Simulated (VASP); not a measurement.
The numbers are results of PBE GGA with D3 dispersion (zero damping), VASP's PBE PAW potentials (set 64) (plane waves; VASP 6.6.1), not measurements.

VASP input:

### POSCAR
```
ZrN
1
    0.0000000000     2.2900000000     2.2900000000
    2.2900000000     0.0000000000     2.2900000000
    2.2900000000     2.2900000000     0.0000000000
Zr N
1 1
Direct
  0.0000000000   0.0000000000   0.0000000000
  0.5000000000   0.5000000000   0.5000000000
```

**INCAR**
```
SYSTEM = ZrN
PREC = Accurate
ENCUT = 520
EDIFF = 1E-6
NELM = 100
ALGO = Normal
LREAL = .FALSE.
LASPH = .TRUE.
ISMEAR = 1
SIGMA = 0.1
GGA = PE
IVDW = 11
LMAXMIX = 4
LWAVE = .FALSE.
LCHARG = .FALSE.
IBRION = 2
ISIF = 3
NSW = 60
EDIFFG = -0.01
```

### KPOINTS
```
K-points
0
G
 12 12 12
0 0 0
```

POTCAR, in this order: Zr_sv N (PBE.64 set). Program: vasp_std.

The run wrote:

### OUTCAR
```
 ion  position               nearest neighbor table
   1  0.000  0.000  0.000-   2 2.29   2 2.29   2 2.29   2 2.29   2 2.29   2 2.29
   2  0.500  0.500  0.500-   1 2.29   1 2.29   1 2.29   1 2.29   1 2.29   1 2.29
  LATTYP: Found a face centered cubic cell.
 ALAT       =     4.5800000000
 Subroutine PRICEL returns:
 Original cell was already a primitive cell.
 Subroutine GETGRP returns: Found 48 space group operations
The static configuration has the point symmetry O_h .
The dynamic configuration has the point symmetry O_h .
 Subroutine INISYM returns: Found 48 space group operations
 Subroutine IBZKPT returns following result:
 Found     72 irreducible k-points:

 Following reciprocal coordinates:
            Coordinates               Weight
  0.000000  0.000000  0.000000      1.000000
  0.083333  0.000000  0.000000      8.000000
  0.166667  0.000000  0.000000      8.000000
  0.250000  0.000000  0.000000      8.000000
  0.333333  0.000000  0.000000      8.000000
  0.416667  0.000000  0.000000      8.000000
  0.500000  0.000000  0.000000      4.000000
  0.083333  0.083333  0.000000      6.000000
  0.166667  0.083333  0.000000     24.000000
...
```

OSZICAR:
```
       N       E                     dE             d eps       ncg     rms          rms(c)
DAV:   1     0.133060719104E+03    0.13306E+03   -0.95782E+03  1728   0.141E+03
DAV:   2    -0.168527473069E+02   -0.14991E+03   -0.14189E+03  2068   0.373E+02
DAV:   3    -0.235521468422E+02   -0.66994E+01   -0.65504E+01  2384   0.767E+01
DAV:   4    -0.238330277239E+02   -0.28088E+00   -0.27876E+00  2364   0.140E+01
DAV:   5    -0.238377999538E+02   -0.47722E-02   -0.47717E-02  2340   0.171E+00    0.223E+01
DAV:   6    -0.204626585904E+02    0.33751E+01   -0.17615E+01  2108   0.338E+01    0.932E+00
DAV:   7    -0.203969803557E+02    0.65678E-01   -0.11624E+00  2244   0.863E+00    0.640E+00
DAV:   8    -0.203843826023E+02    0.12598E-01   -0.22839E-01  2020   0.427E+00    0.103E+00
DAV:   9    -0.203761908049E+02    0.81918E-02   -0.66822E-02  2216   0.165E+00    0.431E-01
DAV:  10    -0.203758364546E+02    0.35435E-03   -0.44431E-03  1964   0.749E-01    0.211E-01
DAV:  11    -0.203758239574E+02    0.12497E-04   -0.33551E-04  2036   0.205E-01    0.355E-02
DAV:  12    -0.203758200683E+02    0.38892E-05   -0.59021E-06  2300   0.270E-02    0.621E-03
DAV:  13    -0.203758202173E+02   -0.14905E-06   -0.29424E-07  1176   0.581E-03
   1 F= -.21016618E+02 E0= -.21016872E+02  d E =-.210166E+02
       N       E                     dE             d eps       ncg     rms          rms(c)
DAV:   1    -0.204450002603E+02   -0.69180E-01   -0.35416E+00  1740   0.224E+01    0.433E+00
DAV:   2    -0.203569100131E+02    0.88090E-01   -0.19299E-01  1752   0.542E+00    0.130E+00
DAV:   3    -0.203404397808E+02    0.16470E-01   -0.11870E-01  2504   0.314E+00    0.615E-01
DAV:   4    -0.203421346174E+02   -0.16948E-02   -0.19662E-03  2104   0.547E-01    0.339E-01
DAV:   5    -0.203437735746E+02   -0.16390E-02   -0.13825E-03  2728   0.223E-01    0.130E-01
DAV:   6    -0.203442181022E+02   -0.44453E-03   -0.64763E-04  2804   0.172E-01    0.219E-02
DAV:   7    -0.203442190008E+02   -0.89865E-06   -0.61335E-06  1976   0.290E-02
   2 F= -.21011138E+02 E0= -.21011382E+02  d E =0.548068E-02
       N       E                     dE             d eps       ncg     rms          rms(c)
DAV:   1    -0.204089132549E+02   -0.64695E-01   -0.14424E+00  1744   0.144E+01    0.269E+00
DAV:   2    -0.203749221954E+02    0.33991E-01   -0.87396E-02  1780   0.361E+00    0.847E-01
DAV:   3    -0.203676511849E+02    0.72710E-02   -0.45991E-02  2488   0.199E+00    0.377E-01
DAV:   4    -0.203682588762E+02   -0.60769E-03   -0.77207E-04  2064   0.349E-01    0.204E-01
DAV:   5    -0.203688529913E+02   -0.59412E-03   -0.50290E-04  2712   0.133E-01    0.872E-02
DAV:   6    -0.203690240680E+02   -0.17108E-03   -0.27889E-04  2784   0.111E-01    0.146E-02
DAV:   7    -0.203690236851E+02    0.38295E-06   -0.24272E-06  1928   0.189E-02
   3 F= -.21019063E+02 E0= -.21019313E+02  d E =-.244479E-02
```

OUTCAR:
```
------------------------ aborting loop because EDIFF is reached ----------------------------------------
 Edisp (eV)   -0.65004
  FORCE on cell =-STRESS in cart. coord.  units (eV):
  Direction    XX          YY          ZZ          XY          YZ          ZX
  --------------------------------------------------------------------------------------
  Total      -0.00020    -0.00020    -0.00020    -0.00000     0.00000    -0.00000
  in kB      -0.01336    -0.01336    -0.01336    -0.00000     0.00000    -0.00000
  external pressure =       -0.01 kB  Pullay stress =        0.00 kB
  volume of cell :       23.75
      direct lattice vectors                 reciprocal lattice vectors
     0.000000000  2.281495305  2.281495305    -0.219154516  0.219154516  0.219154516
     2.281495305  0.000000000  2.281495305     0.219154516 -0.219154516  0.219154516
     2.281495305  2.281495305 -0.000000000     0.219154516  0.219154516 -0.219154516
  FREE ENERGIE OF THE ION-ELECTRON SYSTEM (eV)
  ---------------------------------------------------
  free  energy   TOTEN  =       -21.0190630292 eV

  energy  without entropy=      -21.0198121844  energy(sigma->0) =      -21.01931275

 reached required accuracy - stopping structural energy minimisation
```
(Selected blocks of OUTCAR.)

CONTCAR:
```
ZrN
   1.00000000000000
     0.0000000000000000    2.2814953047632978    2.2814953047632978
     2.2814953047632978    0.0000000000000000    2.2814953047632978
     2.2814953047632978    2.2814953047632978   -0.0000000000000000
  Zr              N
     1     1
Direct
     0.0000000000000000    0.0000000000000000    0.0000000000000000
     0.5000000000000000    0.5000000000000000    0.5000000000000000
```

The compound is ZrN in the rock salt structure. This run relaxes it. Symmetry was kept, so distortions that lower it aren't found. The electron count is odd and the run is not spin-polarised, which forces a metal.
